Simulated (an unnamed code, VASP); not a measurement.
# Ta71Sb (Sb in Ta(100), 2x2): VASP beside the unnamed code

Wanted: the spread between two codes on one cell, functional and k mesh. The structure shown is the start of the unnamed-code relaxation below; VASP solves that cell, so the two are compared at the walk's first step.

Main program and level: unnamed code; plane waves, with VASP 6.6.1 beside it; PBE.

## Step 1: The structure

The cell holds 72 atoms: 71 Ta and 1 Sb. Its edges and angles: a = 6.605 Å, b = 6.605 Å, c = 29.723 Å, α = 90.0°, β = 90.0°, γ = 90.0°. It derives from Ta, repeated 2×2×18. The structure's axis is c.

## Step 2: unnamed code: relaxation, PBE

The unnamed code runs on its PAW soft_1 files.

The two programs are compared at the cell with which this relaxation starts, whose forces are those of its first step.

input.yaml reads:

```yaml
crystal:
  lattice:
    - [6.60512, 0.0, 0.0]
    - [0.0, 6.60512, 0.0]
    - [0.0, 0.0, 29.72304]
  atoms:
    - { symbol: Ta, position: [0.0, 0.0, 0.0277777778] }
    - { symbol: Ta, position: [0.0, 0.5, 0.0277777778] }
    - { symbol: Ta, position: [0.5, 0.0, 0.0277777778] }
    - { symbol: Ta, position: [0.5, 0.5, 0.0277777778] }
    - { symbol: Ta, position: [0.25, 0.25, 0.0833333333] }
    - { symbol: Ta, position: [0.25, 0.75, 0.0833333333] }
    - { symbol: Ta, position: [0.75, 0.25, 0.0833333333] }
    - { symbol: Ta, position: [0.75, 0.75, 0.0833333333] }
    - { symbol: Ta, position: [0.0, 0.0, 0.1388888889] }
    - { symbol: Ta, position: [0.0, 0.5, 0.1388888889] }
    - { symbol: Ta, position: [0.5, 0.0, 0.1388888889] }
    - { symbol: Ta, position: [0.5, 0.5, 0.1388888889] }
    - { symbol: Ta, position: [0.25, 0.25, 0.1944444444] }
    - { symbol: Ta, position: [0.25, 0.75, 0.1944444444] }
    - { symbol: Ta, position: [0.75, 0.25, 0.1944444444] }
    - { symbol: Ta, position: [0.75, 0.75, 0.1944444444] }
    - { symbol: Ta, position: [0.0, 0.0, 0.25] }
    - { symbol: Ta, position: [0.0, 0.5, 0.25] }
    - { symbol: Ta, position: [0.5, 0.0, 0.25] }
    - { symbol: Ta, position: [0.5, 0.5, 0.25] }
    - { symbol: Ta, position: [0.25, 0.25, 0.3055555556] }
    - { symbol: Ta, position: [0.25, 0.75, 0.3055555556] }
    - { symbol: Ta, position: [0.75, 0.25, 0.3055555556] }
    - { symbol: Ta, position: [0.75, 0.75, 0.3055555556] }
    - { symbol: Ta, position: [0.0, 0.0, 0.3611111111] }
    - { symbol: Ta, position: [0.0, 0.5, 0.3611111111] }
    - { symbol: Ta, position: [0.5, 0.0, 0.3611111111] }
    - { symbol: Ta, position: [0.5, 0.5, 0.3611111111] }
    - { symbol: Ta, position: [0.25, 0.25, 0.4166666667] }
    - { symbol: Ta, position: [0.25, 0.75, 0.4166666667] }
    - { symbol: Ta, position: [0.75, 0.25, 0.4166666667] }
    - { symbol: Ta, position: [0.75, 0.75, 0.4166666667] }
    - { symbol: Ta, position: [0.0, 0.0, 0.4722222222] }
    - { symbol: Ta, position: [0.0, 0.5, 0.4722222222] }
    - { symbol: Ta, position: [0.5, 0.0, 0.4722222222] }
    - { symbol: Ta, position: [0.5, 0.5, 0.4722222222] }
    - { symbol: Sb, position: [0.25, 0.25, 0.5277777778] }
    - { symbol: Ta, position: [0.25, 0.75, 0.5277777778] }
    - { symbol: Ta, position: [0.75, 0.25, 0.5277777778] }
    - { symbol: Ta, position: [0.75, 0.75, 0.5277777778] }
    - { symbol: Ta, position: [0.0, 0.0, 0.5833333333] }
    - { symbol: Ta, position: [0.0, 0.5, 0.5833333333] }
    - { symbol: Ta, position: [0.5, 0.0, 0.5833333333] }
    - { symbol: Ta, position: [0.5, 0.5, 0.5833333333] }
    - { symbol: Ta, position: [0.25, 0.25, 0.6388888889] }
    - { symbol: Ta, position: [0.25, 0.75, 0.6388888889] }
    - { symbol: Ta, position: [0.75, 0.25, 0.6388888889] }
    - { symbol: Ta, position: [0.75, 0.75, 0.6388888889] }
    - { symbol: Ta, position: [0.0, 0.0, 0.6944444444] }
    - { symbol: Ta, position: [0.0, 0.5, 0.6944444444] }
    - { symbol: Ta, position: [0.5, 0.0, 0.6944444444] }
    - { symbol: Ta, position: [0.5, 0.5, 0.6944444444] }
    - { symbol: Ta, position: [0.25, 0.25, 0.75] }
    - { symbol: Ta, position: [0.25, 0.75, 0.75] }
    - { symbol: Ta, position: [0.75, 0.25, 0.75] }
    - { symbol: Ta, position: [0.75, 0.75, 0.75] }
    - { symbol: Ta, position: [0.0, 0.0, 0.8055555556] }
    - { symbol: Ta, position: [0.0, 0.5, 0.8055555556] }
    - { symbol: Ta, position: [0.5, 0.0, 0.8055555556] }
    - { symbol: Ta, position: [0.5, 0.5, 0.8055555556] }
    - { symbol: Ta, position: [0.25, 0.25, 0.8611111111] }
    - { symbol: Ta, position: [0.25, 0.75, 0.8611111111] }
    - { symbol: Ta, position: [0.75, 0.25, 0.8611111111] }
    - { symbol: Ta, position: [0.75, 0.75, 0.8611111111] }
    - { symbol: Ta, position: [0.0, 0.0, 0.9166666667] }
    - { symbol: Ta, position: [0.0, 0.5, 0.9166666667] }
    - { symbol: Ta, position: [0.5, 0.0, 0.9166666667] }
    - { symbol: Ta, position: [0.5, 0.5, 0.9166666667] }
    - { symbol: Ta, position: [0.25, 0.25, 0.9722222222] }
    - { symbol: Ta, position: [0.25, 0.75, 0.9722222222] }
    - { symbol: Ta, position: [0.75, 0.25, 0.9722222222] }
    - { symbol: Ta, position: [0.75, 0.75, 0.9722222222] }
kpoints:
  mp_grid: { grid: [4, 4, 1] }
hamiltonian:
  xc: pbe
  pseudopotentials: { kind: paw, paw: { folder: soft_1 } }
scf:
  occupations: { method: fermi_dirac, width: 0.1 }
relax:
  f_tol: 0.03
  max_steps: 40
  constraints:
    - { sites: [0, 1, 2, 3, 4, 5, 6, 7, 8, 9, 10, 11, 12, 13, 14, 15, 16, 17, 18, 19, 52, 53, 54, 55, 56, 57, 58, 59, 60, 61, 62, 63, 64, 65, 66, 67, 68, 69, 70, 71] }
```

On the command line:

```
$ dft run input.yaml --threads 4 --pin off --max-ram 15360MiB --backend cpu --events-out ev --progress --plain --runs-dir out
```

Numbers of over 12 decimals in the logs are rounded to 6 here.

Output:

```text
Warning: crystal.symmetry: narrowed to the stabiliser of the relax constraints — unitary ops 16 → 8; lowered at sites 20, 21, 22, 23, 52, 53, 54, 55 (the operations that carried what is held of a site onto what its image site leaves free; the constrained walk keeps no symmetry that its constraints do not admit)
Engine: dft, aarch64-unknown-linux-gnu
Pseudopotentials: kind: paw
Pseudopotential: Ta, paw, valence charge 13, recommended cutoff 420 eV (normal), soft_1/Ta.paw
Pseudopotential: Sb, paw, valence charge 15, recommended cutoff 420 eV (normal), soft_1/Sb.paw
Functional definition: PBE
  parameter kappa = 0.804
  parameter beta = 0.066725
  exchange = pbe_x(kappa = kappa, mu = beta*pi^2/3)
  correlation = pbe_c(beta = beta)
Crystal: 72 atoms, lattice volume = 1296.745 Å³
Basis set: ecut = 420 eV, 25307 PW (Γ), exchange–correlation on 90×90×400 points (8 copies of the dense FFT grid, shifted against one another)
Bands: 563, of which v1, the nominal top of the filled ones, is band 469 counted from 1 (468 counted from 0)
Symmetry: 8 space group operations
k-points: 6 of 16
Non-local potential: Ta, projectors of the file, l = 0: 3, l = 1: 2, l = 2: 2, l = 3: 1
Non-local potential: Sb, projectors of the file, l = 0: 2, l = 1: 2, l = 2: 2, l = 3: 1
PAW form: soft (Blöchl's): semilocal exchange-correlation on the pseudo side does not see the compensation charge
PAW one-centre angular grid: Ta, 590 points (default); XC on 64 Gauss nodes
PAW one-centre angular grid: Sb, 590 points (default); XC on 64 Gauss nodes
Initial density: superposition of atomic densities (chi_scale 0.1, normalization cell, long waves 73 % of neutral atoms (reshape's long-wave potential 1.73 eV rms, cloud 3.09 Å wide))
Initial wavefunctions: pseudopotential atomic-orbital guess
Functional: x = pbe(κ = 0.804, μ = 0.219515), c = pbe(β = 0.066725)
SCF iter   1: F=—  HF=-711771.371114 eV  |F-HF|=—  |Δ(HF+E_count)|=         —  Δρ=5.76e-2  dr2=2.92e3  ethr=3.10e-3  ⟨swp⟩=6.7  Hψ=14270  notcnv=0  defer=1
preconditioner: auto → Kerker (q_TF=auto, 2.585 Å⁻¹)  [metal: Δε(μ)=0.004 eV  Ē_g=4.385 eV  σ=0.100 eV  W_gap=0.01  n_scr=372 (ndim 8)  ℏωp=19.6 eV  f_vac=0.000  D(μ)=76.92/eV (n_scr^D=778)]
SCF iter   2: F=—  HF=-711753.517309 eV  |F-HF|=—  |Δ(HF+E_count)|=    1.79e1  Δρ=3.27e-2  dr2=7.06e2  ethr=3.10e-3  ⟨swp⟩=3.0  Hψ=5503  notcnv=0  defer=137
SCF iter   3: F=—  HF=-711745.718245 eV  |F-HF|=—  |Δ(HF+E_count)|=    7.80e0  Δρ=7.60e-3  dr2=1.06e1  ethr=3.10e-3  ⟨swp⟩=3.5  Hψ=6067  notcnv=0  defer=140
SCF iter   4: F=—  HF=-711745.329385 eV  |F-HF|=—  |Δ(HF+E_count)|=   3.89e-1  Δρ=2.60e-3  dr2=1.34e0  ethr=1.13e-3  ⟨swp⟩=2.7  Hψ=4799  notcnv=0  defer=134
SCF iter   5: F=—  HF=-711745.258488 eV  |F-HF|=—  |Δ(HF+E_count)|=   7.09e-2  Δρ=7.59e-4  dr2=2.73e-1  ethr=1.43e-4  ⟨swp⟩=2.5  Hψ=4267  notcnv=0  defer=132
SCF iter   6: F=—  HF=-711745.251296 eV  |F-HF|=—  |Δ(HF+E_count)|=   7.19e-3  Δρ=1.53e-4  dr2=5.00e-3  ethr=2.91e-5  ⟨swp⟩=2.3  Hψ=4261  notcnv=0  defer=131
SCF iter   7: F=—  HF=-711745.249044 eV  |F-HF|=—  |Δ(HF+E_count)|=   2.25e-3  Δρ=4.08e-5  dr2=2.72e-5  ethr=5.33e-7  ⟨swp⟩=2.0  Hψ=4663  notcnv=0  defer=131
SCF iter   8: F=-711745.249026 eV  HF=-711745.249036 eV  |F-HF|=9.59e-6  |Δ(HF+E_count)|=   8.32e-6  Δρ=9.67e-6  dr2=1.03e-5  ethr=2.40e-9  ⟨swp⟩=4.0  Hψ=10055  notcnv=0
SCF 1 converged in 8 iterations: F = -711745.249026 eV  dr2 = 1.03e-5
  greatest PAW one-centre occupation: 0.999 electrons in one spin orbital (limit 2), on the Ta atom at site 31 (counted from 0), in its partial waves of l = 0
relax step   1: F+E_penalty+E_count = -711745.24902639 eV  Δ(F+E_penalty+E_count) = +0.000e0 eV  max|allowed force component| = 4.312e-1 eV/Å  Δτ_max = 0.0000 Å  (8 SCF iters, dr2 threshold 2.25e-5 eV, accepted)
Initial density: handed on by an earlier stage of this run
Initial wavefunctions: those handed on with the density
SCF iter   1: F=—  HF=-711745.792883 eV  |F-HF|=—  |Δ(HF+E_count)|=         —  Δρ=1.42e-2  dr2=3.84e1  ethr=3.10e-3  ⟨swp⟩=5.7  Hψ=7279  notcnv=0  defer=91
preconditioner: auto → Kerker (q_TF=auto, 2.585 Å⁻¹)  [metal: Δε(μ)=0.003 eV  Ē_g=4.219 eV  σ=0.100 eV  W_gap=0.01  n_scr=372 (ndim 8)  ℏωp=19.6 eV  f_vac=0.000  D(μ)=88.22/eV (n_scr^D=956)]
SCF iter   2: F=—  HF=-711744.851563 eV  |F-HF|=—  |Δ(HF+E_count)|=   9.41e-1  Δρ=7.43e-3  dr2=9.94e0  ethr=3.10e-3  ⟨swp⟩=1.3  Hψ=3896  notcnv=0  defer=91
SCF iter   3: F=—  HF=-711744.437375 eV  |F-HF|=—  |Δ(HF+E_count)|=   4.14e-1  Δρ=1.28e-3  dr2=3.23e-1  ethr=1.06e-3  ⟨swp⟩=3.7  Hψ=4062  notcnv=0  defer=105
SCF iter   4: F=—  HF=-711744.427201 eV  |F-HF|=—  |Δ(HF+E_count)|=   1.02e-2  Δρ=3.59e-4  dr2=4.72e-3  ethr=3.44e-5  ⟨swp⟩=2.0  Hψ=4716  notcnv=0  defer=112
SCF iter   5: F=—  HF=-711744.424400 eV  |F-HF|=—  |Δ(HF+E_count)|=   2.80e-3  Δρ=8.35e-5  dr2=3.22e-4  ethr=5.03e-7  ⟨swp⟩=2.0  Hψ=4560  notcnv=0  defer=112
[...]
atom  19  Ta    -0.00684251     0.00684251    -0.04601800
  atom  20  Ta    -0.00684251    -0.00684251    -0.04601800
  atom  21  Ta    -0.00000000     0.00000000     0.00425367
  atom  22  Ta     0.00000000     0.00000000    -0.00070614
  atom  23  Ta    -0.00000000     0.00000000    -0.00070614
  atom  24  Ta     0.00000000     0.00000000     0.00473740
  atom  25  Ta    -0.00140273    -0.00140273    -0.00106331
  atom  26  Ta    -0.00140273     0.00140273    -0.00106331
  atom  27  Ta     0.00140273    -0.00140273    -0.00106331
  atom  28  Ta     0.00140273     0.00140273    -0.00106331
  atom  29  Ta     0.00000000     0.00000000    -0.00092363
  atom  30  Ta     0.00000000     0.00000000     0.00137649
  atom  31  Ta    -0.00000000     0.00000000     0.00137649
  atom  32  Ta    -0.00000000     0.00000000    -0.01174760
  atom  33  Ta     0.00552370     0.00552370     0.00218177
  atom  34  Ta     0.00552370    -0.00552370     0.00218177
  atom  35  Ta    -0.00552370     0.00552370     0.00218177
  atom  36  Ta    -0.00552370    -0.00552370     0.00218177
  atom  37  Sb    -0.00000000     0.00000000    -0.00063914
  atom  38  Ta     0.00000000     0.00000000     0.00135986
  atom  39  Ta    -0.00000000     0.00000000     0.00135986
  atom  40  Ta     0.00000000     0.00000000     0.00153751
  atom  41  Ta     0.00498175     0.00498175    -0.00333378
  atom  42  Ta     0.00498175    -0.00498175    -0.00333378
[...]
atom  65  Ta    -0.00062571    -0.00062571     0.02084490
  atom  66  Ta    -0.00062571     0.00062571     0.02084490
  atom  67  Ta     0.00062571    -0.00062571     0.02084490
  atom  68  Ta     0.00062571     0.00062571     0.02084490
  atom  69  Ta    -0.00000000     0.00000000    -0.00009226
  atom  70  Ta     0.00000000     0.00000000    -0.00729113
  atom  71  Ta    -0.00000000     0.00000000    -0.00729113
  atom  72  Ta     0.00000000     0.00000000    -0.01937582
  max |Σ_I F_I| component: 1.57e-5 eV/Å
--- Relaxed structure (4 steps of the walk, 3 accepted, 0 SCFs on fresh bases) ---
  F+E_penalty+E_count = -711745.41888877 eV   max|allowed force component| = 1.175e-2 eV/Å
  atoms:
    - { symbol: Ta, position: [0.0, 0.0, 0.027778] }
    - { symbol: Ta, position: [0.0, 0.500000, 0.027778] }
    - { symbol: Ta, position: [0.500000, 0.0, 0.027778] }
    - { symbol: Ta, position: [0.500000, 0.500000, 0.027778] }
    - { symbol: Ta, position: [0.250000, 0.250000, 0.083333] }
    - { symbol: Ta, position: [0.250000, 0.750000, 0.083333] }
    - { symbol: Ta, position: [0.750000, 0.250000, 0.083333] }
    - { symbol: Ta, position: [0.750000, 0.750000, 0.083333] }
    - { symbol: Ta, position: [0.0, 0.0, 0.138889] }
    - { symbol: Ta, position: [0.0, 0.500000, 0.138889] }
    - { symbol: Ta, position: [0.500000, 0.0, 0.138889] }
    - { symbol: Ta, position: [0.500000, 0.500000, 0.138889] }
    - { symbol: Ta, position: [0.250000, 0.250000, 0.194444] }
    - { symbol: Ta, position: [0.250000, 0.750000, 0.194444] }
    - { symbol: Ta, position: [0.750000, 0.250000, 0.194444] }
    - { symbol: Ta, position: [0.750000, 0.750000, 0.194444] }
    - { symbol: Ta, position: [0.0, 0.0, 0.250000] }
    - { symbol: Ta, position: [0.0, 0.500000, 0.250000] }
    - { symbol: Ta, position: [0.500000, 0.0, 0.250000] }
    - { symbol: Ta, position: [0.500000, 0.500000, 0.250000] }
    - { symbol: Ta, position: [0.250000, 0.250000, 0.304839] }
    - { symbol: Ta, position: [0.250000, 0.750000, 0.305355] }
    - { symbol: Ta, position: [0.750000, 0.250000, 0.305355] }
    - { symbol: Ta, position: [0.750000, 0.750000, 0.305439] }
[...]
- { symbol: Sb, position: [0.250000, 0.250000, 0.527651] }
[...]
- { symbol: Ta, position: [0.0, 0.0, 0.916667] }
    - { symbol: Ta, position: [0.0, 0.500000, 0.916667] }
    - { symbol: Ta, position: [0.500000, 0.0, 0.916667] }
    - { symbol: Ta, position: [0.500000, 0.500000, 0.916667] }
    - { symbol: Ta, position: [0.250000, 0.250000, 0.972222] }
    - { symbol: Ta, position: [0.250000, 0.750000, 0.972222] }
    - { symbol: Ta, position: [0.750000, 0.250000, 0.972222] }
    - { symbol: Ta, position: [0.750000, 0.750000, 0.972222] }
```

Run time: 13 min. Hardware: 4 threads of Arm Neoverse V1, shared host; peak memory 9.1 GiB.

In the SCF lines HF is the Harris–Foulkes energy and dr2 the Hartree energy of the density residual, in eV; the loop may stop once dr2 is under the threshold and the program's other checks hold. Hψ counts applications of the Hamiltonian.

[end of part 1 of 2]

[Lines on the potential files, build, host, timing and source positions are cut from VASP's logs without a mark.]

[Logs are printed without paths, hosts, clocks, repeated set-up lines and the standing remarks that a program may print on its own settings, such as how far it seeks lower states.]

[Hosts, paths, dates, database ids (printed as entryN), source tags and the programs' standing remarks are cut or masked in the printed files.]

[VASP runs that did not converge can be left out without a line of their own.]
